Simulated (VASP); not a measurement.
Data:

```cif
data_CuI
_chemical_formula_sum 'Cu1 I1'
_space_group_name_H-M_alt 'P 1'
_space_group_IT_number 1
_cell_length_a 4.24921
_cell_length_b 4.24921
_cell_length_c 4.24921
_cell_angle_alpha 60.000
_cell_angle_beta 60.000
_cell_angle_gamma 60.000
loop_
_space_group_symop_operation_xyz
  'x, y, z'
loop_
_atom_site_label
_atom_site_type_symbol
_atom_site_fract_x
_atom_site_fract_y
_atom_site_fract_z
_atom_site_occupancy
Cu1 Cu 0.00000 0.00000 0.00000 1
I1 I 0.25000 0.25000 0.25000 1
```

Method: r2SCAN meta-GGA, VASP's PBE PAW potentials (set 64) (plane waves; VASP). Run with 480 eV cut-off, 8×8×8 Γ-centred mesh, Gaussian smearing of 0.050 eV, potentials Cu I.

Each relaxation starts from this cell; other phases were not tried. The starting cell is not relaxed at this level: it is already under a pressure of 0.19 GPa, so the changes below are not counted from zero pressure.

Task: The cell is relaxed at 1 GPa. What happens?

Result: The volume per atom goes from 27.13 to 26.68 Å³ (-1.6 %), and the conventional cubic cell becomes a = b = c = 5.9765 Å, α = β = γ = 90.00°, space group F-43m. The gap on the mesh goes from 1.69 to 1.74 eV.

Task: The cell is relaxed at 15 GPa. What happens?

Result: The volume per atom goes from 27.13 to 22.25 Å³ (-18.0 %), and the conventional cubic cell becomes a = 5.6253 Å, b = 5.6253 Å, c = 5.6253 Å, α = 90.00°, β = 90.00°, γ = 90.00°, space group F-43m. The gap on the mesh goes from 1.69 to 2.40 eV.

Failed runs are left out, and for metals the shear rows, which the mesh's noise covers.

The compound is CuI in the zinc blende structure.
